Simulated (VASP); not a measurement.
VASP runs on K₂S (antifluorite) share one base input (PBE GGA, plane waves, VASP's PBE PAW potentials (set 64)) and change the settings named in each case.

File POSCAR:
```
K2S
1.0
  0.0000000000   3.7076180000   3.6065680000
  3.6717560000   0.0000000000   3.6065680000
  3.6717560000   3.7076180000   0.0000000000
K S
2 1
Direct
  0.2500000000   0.2500000000   0.2500000000
  0.7500000000   0.7500000000   0.7500000000
 -0.0073920000   0.0073920000   0.0073920000
```

INCAR:
```
# general
SYSTEM=K2S
PREC  =Accurate
ENCUT =400
LREAL =F
LASPH =T

# electronic loop
EDIFF =1E-6
NELM  =100
ALGO  =Normal

# smearing
ISMEAR=0
SIGMA =0.05

# functional
GGA   =PE

# ions
ISIF  =2

# output
LWAVE =F
LCHARG=F
```

**KPOINTS**
```
Regular mesh
0
Gamma
  5 5 5
0 0 0
```

POTCAR, in this order: K_sv S (PBE.64 set). Program: vasp_std.

```json
[
 {"change": "base run", "pressure (GPa)": "1.24", "electronic steps": "14"},
 {"change": "NBANDS = 13", "pressure (GPa)": "1.24", "electronic steps": "16"},
 {"change": "NBANDS = 14", "pressure (GPa)": "1.23", "electronic steps": "14"},
 {"change": "NBANDS = 20", "pressure (GPa)": "1.23", "electronic steps": "15"},
 {"change": "NBANDS = 32", "pressure (GPa)": "1.24", "electronic steps": "15"}
]
```

The compound is K2S in the antifluorite structure. The cell is strained away from cubic and was not relaxed at this level, and the S atom is displaced from its ideal site, so the pressure is that of this distorted cell.
